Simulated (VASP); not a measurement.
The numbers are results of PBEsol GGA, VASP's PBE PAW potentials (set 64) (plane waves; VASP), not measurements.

A VASP calculation is set up with these files.

### INCAR
```
! general
SYSTEM   = SrMgH4
PREC     = Accurate
ENCUT    = 400
LREAL    = F
LASPH    = T

! electronic loop
EDIFF    = 1E-7
NELM     = 100
ALGO     = Normal
LMAXMIX  = 4

! smearing
ISMEAR   = 0
SIGMA    = 0.01

! functional
GGA      = PS

! ions
ISIF     = 2

! output
LWAVE    = F
LCHARG   = F

! other
LCALCPOL = T
DIPOL    = 0.123 0.137 0.151
```

**KPOINTS**
```
Automatic mesh
0
Gamma
7 7 5
0 0 0
```

**POSCAR**
```
SrMgH4
6.8995930
  0.2851051388  -0.9584963132   0.0000000000
  0.2851051388   0.9584963132   0.0000000000
  0.0000000000   0.0000000000   0.7988690031
Sr Mg H
2 2 8
Cartesian
  0.2851051388   0.6702484032   0.1990041575
  0.2851051388  -0.6702484032   0.5984386591
  0.2851051388   0.1630743676   0.2042771518
  0.2851051388  -0.1630743676   0.6037116534
  0.2851051388   0.3502906849   0.0060929865
  0.2851051388  -0.3502906849   0.4055274881
  0.2851051388   0.3598642835   0.3938879323
  0.2851051388  -0.3598642835   0.7933224339
  0.2851051388   0.8193955501   0.6077743616
  0.2851051388  -0.8193955501   0.2083398601
  0.2851051388  -0.0794909521   0.1859025473
  0.2851051388   0.0794909521   0.5853370489
```

POTCAR, in this order: Sr_sv Mg H (PBE.64 set). Program: vasp_std.

Output

**OUTCAR**
```
 ion  position               nearest neighbor table
   1  0.150  0.850  0.249-  11 2.44  11 2.44   6 2.47   6 2.47   8 2.47   8 2.47   7 2.53   5 2.58
                             9 2.88  10 2.95   9 3.00   4 3.47   4 3.47   3 3.50   4 3.52   4 3.52
   2  0.850  0.150  0.749-  12 2.44  12 2.44   5 2.47   5 2.47   7 2.47   7 2.47   8 2.53   6 2.58
                            10 2.88   9 2.95  10 3.00   3 3.47   3 3.47   4 3.50   3 3.52   3 3.52
   3  0.415  0.585  0.256-  11 1.68   5 1.88   7 1.89  10 1.97  10 1.97   2 3.47   2 3.47   1 3.50
                             2 3.52   2 3.52   4 3.56   4 3.56   1 3.68   1 3.68
   4  0.585  0.415  0.756-  12 1.68   6 1.88   8 1.89   9 1.97   9 1.97   1 3.47   1 3.47   2 3.50
                             1 3.52   1 3.52   3 3.56   3 3.56   2 3.68   2 3.68
   5  0.317  0.683  0.008-   3 1.88   2 2.47   2 2.47   1 2.58
   6  0.683  0.317  0.508-   4 1.88   1 2.47   1 2.47   2 2.58
   7  0.312  0.688  0.493-   3 1.89   2 2.47   2 2.47   1 2.53
   8  0.688  0.312  0.993-   4 1.89   1 2.47   1 2.47   2 2.53
   9  0.073  0.927  0.761-   4 1.97   4 1.97   1 2.88   2 2.95   1 3.00
  10  0.927  0.073  0.261-   3 1.97   3 1.97   2 2.88   1 2.95   2 3.00
  11  0.541  0.459  0.233-   3 1.68   1 2.44   1 2.44
  12  0.459  0.541  0.733-   4 1.68   2 2.44   2 2.44
  LATTYP: Found a base centered orthorhombic cell.
 ALAT       =     3.9342188392
 B/A-ratio  =     3.3619047255
 C/A-ratio  =     1.4010077240
 Subroutine PRICEL returns:
 Original cell was already a primitive cell.
 Subroutine GETGRP returns: Found  4 space group operations
The static configuration has the point symmetry C_1h.
 The point group associated with its full space group is C_2v.
The dynamic configuration has the point symmetry C_1h.
 Subroutine INISYM returns: Found  4 space group operations
 Subroutine IBZKPT returns following result:
 Found     48 irreducible k-points:

 Following reciprocal coordinates:
            Coordinates               Weight
  0.000000  0.000000  0.000000      1.000000
  0.142857  0.000000  0.000000      4.000000
  0.285714  0.000000  0.000000      4.000000
  0.428571  0.000000  0.000000      4.000000
  0.142857  0.142857  0.000000      2.000000
  0.285714  0.142857  0.000000      4.000000
  0.428571  0.142857  0.000000      4.000000
 -0.428571  0.142857  0.000000      4.000000
 -0.285714  0.142857  0.000000      4.000000
 -0.142857  0.142857  0.000000      2.000000
  0.285714  0.285714  0.000000      2.000000
  0.428571  0.285714  0.000000      4.000000
 -0.428571  0.285714  0.000000      4.000000
 -0.285714  0.285714  0.000000      2.000000
  0.428571  0.428571  0.000000      2.000000
 -0.428571  0.428571  0.000000      2.000000
  0.000000  0.000000  0.200000      2.000000
  0.142857  0.000000  0.200000      8.000000
  0.285714  0.000000  0.200000      8.000000
  0.428571  0.000000  0.200000      8.000000
  0.142857  0.142857  0.200000      4.000000
  0.285714  0.142857  0.200000      8.000000
  0.428571  0.142857  0.200000      8.000000
 -0.428571  0.142857  0.200000      8.000000
 -0.285714  0.142857  0.200000      8.000000
 -0.142857  0.142857  0.200000      4.000000
  0.285714  0.285714  0.200000      4.000000
  0.428571  0.285714  0.200000      8.000000
 -0.428571  0.285714  0.200000      8.000000
 -0.285714  0.285714  0.200000      4.000000
  0.428571  0.428571  0.200000      4.000000
 -0.428571  0.428571  0.200000      4.000000
  0.000000  0.000000  0.400000      2.000000
  0.142857  0.000000  0.400000      8.000000
  0.285714  0.000000  0.400000      8.000000
  0.428571  0.000000  0.400000      8.000000
  0.142857  0.142857  0.400000      4.000000
  0.285714  0.142857  0.400000      8.000000
  0.428571  0.142857  0.400000      8.000000
 -0.428571  0.142857  0.400000      8.000000
 Subroutine IBZKPT_HF returns following result:
   k-points           NKPTS =     48   k-points in BZ     NKDIM =     48   number of bands    NBANDS=     23
...
```

**OSZICAR**
```
       N       E                     dE             d eps       ncg     rms          rms(c)
DAV:   1     0.118739282470E+03    0.11874E+03   -0.12301E+04  2216   0.977E+02
DAV:   2    -0.288124586202E+02   -0.14755E+03   -0.14025E+03  2832   0.224E+02
DAV:   3    -0.398779023336E+02   -0.11065E+02   -0.11029E+02  3627   0.517E+01
DAV:   4    -0.402253256200E+02   -0.34742E+00   -0.34696E+00  3266   0.776E+00
DAV:   5    -0.402308182684E+02   -0.54926E-02   -0.54926E-02  3243   0.857E-01    0.257E+01
DAV:   6    -0.382178750441E+02    0.20129E+01   -0.16386E+00  2705   0.545E+00    0.155E+01
DAV:   7    -0.376247214394E+02    0.59315E+00   -0.28493E+00  2768   0.730E+00    0.253E+00
DAV:   8    -0.376082512213E+02    0.16470E-01   -0.25526E-01  3111   0.219E+00    0.705E-01
DAV:   9    -0.376082655499E+02   -0.14329E-04   -0.12862E-02  3036   0.549E-01    0.488E-01
DAV:  10    -0.376082668681E+02   -0.13182E-05   -0.23683E-03  3284   0.283E-01    0.187E-01
DAV:  11    -0.376081824913E+02    0.84377E-04   -0.78265E-04  2733   0.158E-01    0.998E-02
DAV:  12    -0.376081884586E+02   -0.59673E-05   -0.79272E-05  2862   0.451E-02    0.558E-02
DAV:  13    -0.376081860633E+02    0.23953E-05   -0.17144E-05  2789   0.187E-02    0.145E-02
DAV:  14    -0.376081870312E+02   -0.96788E-06   -0.25034E-06  2906   0.783E-03    0.530E-03
DAV:  15    -0.376081869424E+02    0.88791E-07   -0.19781E-07  2350   0.258E-03
   1 F= -.37608187E+02 E0= -.37608187E+02  d E =-.105125E-14
```

**OUTCAR**
```
------------------------ aborting loop because EDIFF is reached ----------------------------------------
  FORCE on cell =-STRESS in cart. coord.  units (eV):
  Direction    XX          YY          ZZ          XY          YZ          ZX
  --------------------------------------------------------------------------------------
  Total        1.5104516      3.5736307     -1.5388391      0.0000000      0.0000000      0.0000000
  in kB       16.8750826     39.9253545    -17.1922341      0.0000000      0.0000000      0.0000000
  external PRESSURE =      13.2027343 kB  Pullay stress =       0.0000000 kB
  volume of cell :      143.41
      direct lattice vectors                 reciprocal lattice vectors
     1.967109420 -6.613234453  0.000000000     0.254180065 -0.075605969  0.000000000
     1.967109420  6.613234453  0.000000000     0.254180065  0.075605969  0.000000000
     0.000000000  0.000000000  5.511870982     0.000000000  0.000000000  0.181426598
 POSITION                                       TOTAL-FORCE (eV/Angst)
 -----------------------------------------------------------------------------------
      1.96711      4.62444      1.37305         0.000000     -0.125289     -0.026335
      1.96711     -4.62444      4.12898         0.000000      0.125289     -0.026335
      1.96711      1.12515      1.40943         0.000000      1.043769      0.182041
      1.96711     -1.12515      4.16536         0.000000     -1.043769      0.182041
      1.96711      2.41686      0.04204         0.000000      0.079680      0.036305
      1.96711     -2.41686      2.79797         0.000000     -0.079680      0.036305
      1.96711      2.48292      2.71767         0.000000      0.160212     -0.052815
      1.96711     -2.48292      5.47360         0.000000     -0.160212     -0.052815
      1.96711      5.65350      4.19340         0.000000     -0.168885      0.106916
      1.96711     -5.65350      1.43746         0.000000      0.168885      0.106916
      1.96711     -0.54846      1.28265         0.000000     -1.117341     -0.246112
      1.96711      0.54846      4.03859         0.000000      1.117341     -0.246112
 -----------------------------------------------------------------------------------
    total drift:                               -0.000000     -0.000000     -0.000484
  FREE ENERGIE OF THE ION-ELECTRON SYSTEM (eV)
  ---------------------------------------------------
  free  energy   TOTEN  =       -37.6081869424 eV

  energy  without entropy=      -37.6081869424  energy(sigma->0) =      -37.60818694

            Ionic dipole moment: p[ion]=(    -4.56369    -2.96273   -21.15815 ) |e| Angst

 Total electronic dipole moment: p[elc]=(     0.00000    -0.00000     0.20531 ) |e| Angst
```
(Selected blocks of OUTCAR.)

The structure comes from a computed database's SrMgH4 entry (Cmc2_1); how it stands against other phases isn't given here. It was relaxed first, and its atoms were then moved most of the way towards a centrosymmetric arrangement, as one step of a path for the polarization. So this is not the equilibrium structure, and large forces remain.
